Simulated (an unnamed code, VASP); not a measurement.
# InSe in two plane-wave programs, part 2 of 2

Wanted: the spread between two codes on one cell, functional and k mesh.

VASP 6.6.1 and the unnamed code.

So far: The starting structure; the unnamed code: band structure, PBE; VASP: band structure, PBE.

## 4. Differences

Known differences besides the PAW data sets themselves: the data sets hold 58 valence electrons in the unnamed code (default PAW (the set named soft_2) files) and 38 in VASP; the cutoff is 420 eV in the unnamed code and 300 eV in VASP; VASP leaves aspherical gradient terms in its spheres out (LASPH is not set), the unnamed code keeps them. Total energies have different zeros and are not compared.

Both answers:

```tsv
quantity	unnamed code	VASP	difference
gap over the path points (eV)	1.609	1.590	+0.020
```

Levels at points of the path, from each program's valence-band top (eV; 4 filled, then empty):

```tsv
k (reciprocal lattice)	unnamed code	VASP
0.000 0.000 0.000	-0.41 -0.34 -0.34 -0.09 1.64 2.85 5.12	-0.41 -0.34 -0.34 -0.09 1.62 2.84 5.11
0.136 0.000 0.000	-1.15 -0.62 -0.53 -0.02 2.36 3.57 4.36	-1.15 -0.62 -0.53 -0.02 2.34 3.56 4.35
0.318 0.000 0.000	-1.70 -1.18 -1.03 -0.27 2.58 2.65 4.58	-1.70 -1.18 -1.04 -0.27 2.57 2.63 4.57
0.500 0.000 0.000	-1.52 -1.44 -1.27 -0.90 2.29 2.34 4.21	-1.52 -1.44 -1.27 -0.91 2.27 2.33 4.20
0.470 0.061 0.000	-1.59 -1.54 -1.32 -0.90 2.38 2.43 4.31	-1.59 -1.54 -1.32 -0.90 2.37 2.42 4.30
0.409 0.182 0.000	-2.20 -1.83 -1.31 -0.91 2.69 2.81 4.25	-2.21 -1.83 -1.31 -0.92 2.69 2.80 4.25
0.348 0.303 0.000	-2.67 -1.70 -1.25 -1.02 2.59 3.03 4.02	-2.67 -1.70 -1.25 -1.03 2.59 3.01 4.02
0.303 0.303 0.000	-2.61 -1.77 -1.26 -0.96 2.63 3.02 4.02	-2.61 -1.77 -1.26 -0.97 2.63 3.00 4.02
0.182 0.182 0.000	-1.69 -1.61 -1.46 -0.19 3.03 3.26 4.30	-1.70 -1.61 -1.47 -0.19 3.01 3.26 4.30
0.061 0.061 0.000	-0.90 -0.56 -0.47 -0.03 2.15 3.42 4.50	-0.90 -0.56 -0.47 -0.03 2.13 3.40 4.49
```

At this near-relaxed geometry the largest component of a force difference is 10 meV/Å. Among the levels compared (up to four filled and three empty ones at each point), filled levels agree within 4 meV and empty ones within 20 meV.

## 5. VASP: single point, PBE

A single point gives forces, pressure and levels at one fixed geometry, so differences don't come from the geometry; what else differs is listed under the comparison. The cell compared in this pair holds 281.32 Å³, against 182.86 Å³ for the pair before.

The input, INCAR:

```
SYSTEM = InSe
PREC = Accurate
ENCUT = 300
EDIFF = 1E-08
NELM = 100
ISMEAR = 0
SIGMA = 0.01
LREAL = .FALSE.
ALGO = Normal
GGA = PE
NBANDS = 25
LORBIT = 11
LWAVE = .TRUE.
LCHARG = .FALSE.
KPAR = 8
```

The input, POSCAR:

```
InSe
1.0
    4.0301060000      0.0000000000      0.0000000000
   -2.0150530000      3.4901741759      0.0000000000
    0.0000000000      0.0000000000     20.0000000000
In Se
2 2
Direct
    0.3333333333      0.6666666667      0.5705341042
    0.3333333333      0.6666666667      0.4294658958
    0.6666666667      0.3333333333      0.6359127243
    0.6666666667      0.3333333333      0.3640872757
```

The input, KPOINTS:

```
Automatic mesh
0
Gamma
9 9 1
0 0 0
```

The projector-augmented-wave data sets are In_d_GW and Se_GW (PBE family, release 64).

On the command line:

```
$ mpirun -np 8 vasp_std
```

Numbers of over 12 decimals in the logs are rounded to 6 here.

The log of the run:

```text
[banner, memory and clock lines left out]
running    8 mpi-ranks, on    1 nodes
[...]
[... a notice as in an earlier step ...]

 LDA part: xc-table for (Slater+PW92), standard interpolation
 POSCAR, INCAR and KPOINTS ok, starting setup
[...]
entering main loop
       N       E                     dE             d eps       ncg     rms          rms(c)
DAV:   1     0.448910897712E+03    0.44891E+03   -0.10604E+04   668   0.140E+03
DAV:   2     0.853505407986E+02   -0.36356E+03   -0.35111E+03   708   0.472E+02
DAV:   3    -0.207536556893E+01   -0.87426E+02   -0.84813E+02   998   0.409E+02
DAV:   4    -0.142105350665E+02   -0.12135E+02   -0.12092E+02  1128   0.125E+02
[...]
DAV:  20    -0.141203517905E+02   -0.45782E-06   -0.18626E-08   624   0.144E-03    0.126E-04
DAV:  21    -0.141203520394E+02   -0.24888E-06   -0.81364E-09   606   0.166E-03    0.706E-05
DAV:  22    -0.141203520374E+02    0.20359E-08   -0.26660E-09   576   0.133E-03
   1 F= -.14120352E+02 E0= -.14120352E+02  d E =-.125039E-14
 writing wavefunctions
```

Parts of OUTCAR (step 5):

```text
  Total        0.5939991      0.5939991     -0.2140507      0.0000000     -0.0000000      0.0000000
  in kB        3.3830065      3.3830065     -1.2190843      0.0000000     -0.0000000      0.0000000
  external PRESSURE =       1.8489762 kB  Pullay stress =       0.0000000 kB

 POSITION                                       TOTAL-FORCE (eV/Angst)
 -----------------------------------------------------------------------------------
     -0.00000      2.32678     11.41068         0.000000     -0.000000      0.009417
     -0.00000      2.32678      8.58932        -0.000000     -0.000000     -0.009417
      2.01505      1.16339     12.71825        -0.000000      0.000000     -0.015118
      2.01505      1.16339      7.28175         0.000000      0.000000      0.015118
 -----------------------------------------------------------------------------------
    total drift:                                0.000000     -0.000000     -0.000000

  FREE ENERGIE OF THE ION-ELECTRON SYSTEM (eV)
  ---------------------------------------------------
  free  energy   TOTEN  =       -14.1203520374 eV

  energy  without entropy=      -14.1203520374  energy(sigma->0) =      -14.12035204

[... 1 part as in an earlier step ...]

[... 2 further parts left out ...]
[key lines of the parts left out:]
E-fermi :  -2.4911
```

## 6. The unnamed code: single point, PBE

The same cell, functional, mesh and smearing now go to the unnamed code, which takes its cutoff from its data sets.

The input, input.yaml:

```yaml
crystal:
  lattice:
    - [4.030106, 0.0, 0.0]
    - [-2.015053, 3.4901741759, 0.0]
    - [0.0, 0.0, 20.0]
  atoms:
    - { symbol: In, position: [0.3333333333, 0.6666666667, 0.5705341042] }
    - { symbol: In, position: [0.3333333333, 0.6666666667, 0.4294658958] }
    - { symbol: Se, position: [0.6666666667, 0.3333333333, 0.6359127243] }
    - { symbol: Se, position: [0.6666666667, 0.3333333333, 0.3640872757] }
hamiltonian:
  xc: pbe
  pseudopotentials: { kind: paw }
kpoints:
  mp_grid: { grid: [9, 9, 1] }
scf:
  occupations: { method: gaussian, width: 0.01 }
  n_extra_bands: 5
output:
  forces: true
  eigenvalues: true
```

On the command line:

```
$ dft run input.yaml --threads 2 --pin off --max-ram 4608MiB --backend cpu --events-out ev --progress --plain --runs-dir out
```

The log of the run:

```text
[...]
Crystal: 4 atoms, lattice volume = 281.315 Å³
Basis set: ecut = 420 eV, 5515 PW (Γ), exchange–correlation on 54×54×270 points (8 copies of the dense FFT grid, shifted against one another)
Bands: 34, of which v1, the nominal top of the filled ones, is band 29 counted from 1 (28 counted from 0)
Symmetry: 12 space group operations
[...]
k-points: 12 of 81 (time reversal used)
[...]
--- Band table (eV; the first three rows and the last of 12) ---
  k-point 0: bands = [... 25 lower, -1.2236, -1.1550, -1.1550, -0.8895, 0.8129, 2.0451, 4.3066, 4.3066, ... 1 higher]
  k-point 1: bands = [... 25 lower, -1.7682, -1.3697, -1.2849, -0.8297, 1.3642, 2.6359, 3.6816, 4.4131, ... 1 higher]
  k-point 2: bands = [... 25 lower, -2.4351, -1.7014, -1.5830, -0.8528, 1.8920, 2.3414, 3.9429, 4.1654, ... 1 higher]
  k-point 11: bands = [... 25 lower, -3.4983, -2.4982, -2.0593, -1.8507, 1.7640, 2.2185, 3.2134, 4.1943, ... 1 higher]
[key lines of the parts left out:]
SCF converged after 6 iterations
Free energy (F): -22135.929921 eV
Fermi energy:    -0.004586 eV
```

Elapsed: 7.3 s, on 2 threads of Arm Neoverse N1, shared host; peak memory 0.47 GiB; 14 s of CPU time.

## 7. Comparison

Compared:

```tsv
quantity	unnamed code	VASP	difference
gap on the k mesh (eV)	1.635	1.615	+0.020
```

At this near-relaxed geometry the largest component of a force difference is 11 meV/Å.

## 8. What came out

```
difference in gap over the path points (band structure, PBE) : 0.020 eV
difference in gap on the k mesh (single point, PBE)          : 0.020 eV
```

The difference in gap over the path points is 0.020 eV (band structure, PBE), within the 0.08 eV picked in this series as the mark of a large difference. How closely two codes agree says nothing of how well the functional describes the real material.

[Lines on the potential files, build, host, timing and source positions are cut from VASP's logs without a mark.]

[Logs are printed without paths, hosts, clocks, repeated set-up lines and the standing remarks that a program may print on its own settings, such as how far it seeks lower states.]

[Hosts, paths, dates, database ids (printed as entryN), source tags and the programs' standing remarks are cut or masked in the printed files.]
